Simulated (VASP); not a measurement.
Data:

```yaml
crystal:
  lattice:
    - [1.56509, -2.71082, 0.00000]
    - [1.56509, 2.71082, 0.00000]
    - [0.00000, 0.00000, 5.01173]
  atoms:
    - { symbol: Al, position: [0.66667, 0.33333, 0.50005] }
    - { symbol: Al, position: [0.33333, 0.66667, 0.00005] }
    - { symbol: N, position: [0.70356, 0.29644, 0.88195] }
    - { symbol: N, position: [0.33333, 0.66667, 0.38195] }
```

These are PBE GGA, VASP's PBE PAW potentials (set 64) (plane waves; VASP) values and carry that method's errors. Run with 600 eV cut-off, 8×8×4 Γ-centred mesh, Gaussian smearing of 0.050 eV, potentials Al N.

Problem. Which forces act on the atoms, in eV/Å?

Solution. 
| atom | Fx | Fy | Fz |
|---|---|---|---|
| Al1 | 0.000 | -0.302 | 0.085 |
| Al2 | 0.000 | -1.765 | 0.459 |
| N3 | 0.000 | 2.176 | -0.524 |
| N4 | 0.000 | -0.109 | -0.020 |

Problem. Give the stress tensor in GPa (positive for a compressed cell).

Solution. 
```
 9.27   0.00   0.00
 0.00  -4.26  -2.01
 0.00  -2.01   0.65
```
The pressure is its mean diagonal, 1.89 GPa.

The compound is AlN in the wurtzite structure. This cell was strained or had an atom moved on purpose.
